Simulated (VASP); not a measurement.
VASP runs on RbRu2P2 (space group I4/mmm) share one base input (LDA (Ceperley-Alder, Perdew-Zunger), plane waves, VASP's LDA PAW potentials (set 64)) and change the settings named in each case.

File POSCAR:
```
Rb(PRu)2
1
   -2.0158100000     2.0158100000     6.6059150000
    2.0158100000    -2.0158100000     6.6059150000
    2.0158100000     2.0158100000    -6.6059150000
Rb P Ru
1 2 2
Direct
  0.0000000000   0.0000000000   0.0000000000
  0.3334900000   0.3334900000   0.0000000000
  0.6665100000   0.6665100000   0.0000000000
  0.7500000000   0.2500000000   0.5000000000
  0.2500000000   0.7500000000   0.5000000000
```

KPOINTS:
```
kpoints
0
Gamma
  7 7 7
0 0 0
```

**INCAR**
```
ALGO = Normal
EDIFF = 1E-6
ENCUT = 300
ISIF = 2
ISMEAR = -1
LASPH = .TRUE.
LCHARG = .FALSE.
LMAXMIX = 4
LREAL = .FALSE.
LWAVE = .FALSE.
NELM = 100
PREC = Accurate
SIGMA = 0.1
SYSTEM = Rb(PRu)2
```

POTCAR, in this order: Rb_sv P Ru_pv (LDA.64 set). Program: vasp_std.

```
change                                                                                                                                                  E(σ→0) (eV/atom)  pressure (GPa)  largest force (eV/Å)  −TS (eV)
------------------------------------------------------------------------------------------------------------------------------------------------------  ----------------  --------------  --------------------  --------
base run                                                                                                                                                         -7.5254           -4.25                 0.164   -0.0785
GGA = PS, POTCAR Rb_sv P Ru_pv (PBE.64 set)                                                                                                                      -7.1889               …                     …         …
GGA_COMPAT = .FALSE., LNONCOLLINEAR = .TRUE., LSORBIT = .TRUE., MAGMOM = 0.0 0.0 0.0 0.0 0.0 0.0 0.0 0.0 0.0 0.0 0.0 0.0 0.0 0.0 0.0, program vasp_ncl           -7.5852           -4.19                 0.148   -0.0783
KPOINTS 1×1×1 Γ-centred mesh                                                                                                                                     -6.2697            7.28                 2.846   -0.2509
```

Problem. What belongs in the gaps?

Solution. 
- GGA = PS, POTCAR Rb_sv P Ru_pv (PBE.64 set), pressure (GPa): -1.78
- GGA = PS, POTCAR Rb_sv P Ru_pv (PBE.64 set), largest force (eV/Å): 0.048
- GGA = PS, POTCAR Rb_sv P Ru_pv (PBE.64 set), −TS (eV): -0.0781

Energies of different potentials or functionals have different zeros.  At 300 eV the pressure can carry a Pulay error.

Left out are runs that ran out of time, are held back, or changed the cell or the kind of run, fixed moments of cells without a moment, rows past the twelfth, gaps on odd meshes, pressures of charged cells and columns that move by less than the noise.

The structure comes from a computed database's RbRu2P2 entry; how it stands against other phases isn't given here. The cell was not relaxed at this level, forces remain on its atoms.
